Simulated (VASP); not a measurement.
Ir (fcc) relaxed at rising pressure, in one space group throughout; other phases were not tried. The pressures are those reached. Calculation: PBE GGA, VASP's PBE PAW potentials (set 64) (plane waves; VASP).

```csv
P (GPa),V (Å³/atom),k-mesh
0.02,14.525,16×16×16
4.89,14.331,16×16×16
9.88,14.147,16×16×16
19.91,13.815,16×16×16
29.92,13.525,16×16×16
```

The run at 45.04 GPa used a 17×17×17 mesh; such a change of mesh can leave a small step in the series.

Q: Fit an equation of state and predict the volume at 45.04 GPa.

A: Least squares on the third-order Birch-Murnaghan form, P = (3B0/2)(y⁷ − y⁵)[1 + (3/4)(B′ − 4)(y² − 1)] with y = (V0/V)^(1/3), gives V0 = 14.526 Å³/atom, B0 = 349 GPa and B′ = 5.1, and so 13.145 Å³/atom. The run gave 13.136 Å³/atom, -0.1 % from the fit, a difference so small that the change of mesh may account for it.

Pressures at which the relaxation failed are left out.

The crystal is elemental Ir in the fcc structure.
